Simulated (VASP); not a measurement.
OSZICAR of a VASP run on SiF4:

OSZICAR:
```
       N       E                     dE             d eps       ncg     rms          rms(c)
DAV:   1     0.371508387077E+03    0.37151E+03   -0.89206E+03    56   0.869E+02
DAV:   2     0.136033177516E+03   -0.23548E+03   -0.22803E+03    72   0.196E+02
DAV:   3    -0.385597425991E+01   -0.13989E+03   -0.13173E+03    64   0.121E+02
DAV:   4    -0.298282909135E+02   -0.25972E+02   -0.25923E+02    44   0.622E+01
DAV:   5    -0.304176102063E+02   -0.58932E+00   -0.58915E+00    44   0.886E+00    0.137E+01
DAV:   6    -0.281626430099E+02    0.22550E+01   -0.11239E+01    44   0.231E+01    0.705E+00
DAV:   7    -0.281623756650E+02    0.26734E-03   -0.20707E-01    48   0.342E+00    0.276E+00
DAV:   8    -0.281714333456E+02   -0.90577E-02   -0.12804E-02    48   0.101E+00    0.867E-01
DAV:   9    -0.281769766480E+02   -0.55433E-02   -0.49111E-03    48   0.746E-01    0.215E-01
DAV:  10    -0.281801009117E+02   -0.31243E-02   -0.20988E-03    48   0.285E-01    0.987E-02
DAV:  11    -0.281807444990E+02   -0.64359E-03   -0.43162E-04    48   0.155E-01    0.346E-02
DAV:  12    -0.281822476349E+02   -0.15031E-02   -0.18535E-04    44   0.760E-02    0.146E-02
DAV:  13    -0.281825849803E+02   -0.33735E-03   -0.89411E-05    44   0.510E-02    0.113E-02
DAV:  14    -0.281828807671E+02   -0.29579E-03   -0.14779E-05    28   0.232E-02    0.450E-03
DAV:  15    -0.281830682562E+02   -0.18749E-03   -0.22152E-05    32   0.207E-02    0.277E-03
DAV:  16    -0.281831109738E+02   -0.42718E-04   -0.25710E-06    32   0.116E-02    0.148E-03
DAV:  17    -0.281831472139E+02   -0.36240E-04   -0.23650E-06    24   0.812E-03    0.204E-03
DAV:  18    -0.281831557633E+02   -0.85494E-05   -0.63082E-07    28   0.548E-03
   1 F= -.28183156E+02 E0= -.28183156E+02  d E =-.281832E+02
       N       E                     dE             d eps       ncg     rms          rms(c)
DAV:   1    -0.281827430964E+02    0.40412E-03   -0.29538E-01    40   0.501E+00    0.283E-01
DAV:   2    -0.281832586032E+02   -0.51551E-03   -0.71024E-03    48   0.672E-01    0.575E-02
DAV:   3    -0.281832072581E+02    0.51345E-04   -0.11593E-04    48   0.105E-01    0.300E-02
DAV:   4    -0.281832084176E+02   -0.11595E-05   -0.83015E-05    48   0.740E-02
   2 F= -.28183208E+02 E0= -.28183208E+02  d E =-.526543E-04
       N       E                     dE             d eps       ncg     rms          rms(c)
DAV:   1    -0.281832506821E+02   -0.43424E-04   -0.69718E-02    40   0.244E+00    0.130E-01
DAV:   2    -0.281833820657E+02   -0.13138E-03   -0.16912E-03    44   0.328E-01    0.267E-02
DAV:   3    -0.281833730687E+02    0.89970E-05   -0.22659E-05    28   0.499E-02    0.152E-02
DAV:   4    -0.281833769066E+02   -0.38379E-05   -0.36695E-05    36   0.490E-02
   3 F= -.28183377E+02 E0= -.28183377E+02  d E =-.221143E-03
```

Q: Which electronic solver shows in the log?

A: It is blocked Davidson (ALGO = Normal, or the opening steps of other solvers). The INCAR had ALGO = Normal.

Q: Can the final energy be trusted as converged?

A: The run converged. It stopped with EDIFF = 1E-5, NELM = 100, NSW = 70 and EDIFFG = -0.03 after 3 ionic steps (PBE GGA, plane waves, VASP's PBE PAW potentials (set 64)).

The cell is a molecule in a box.
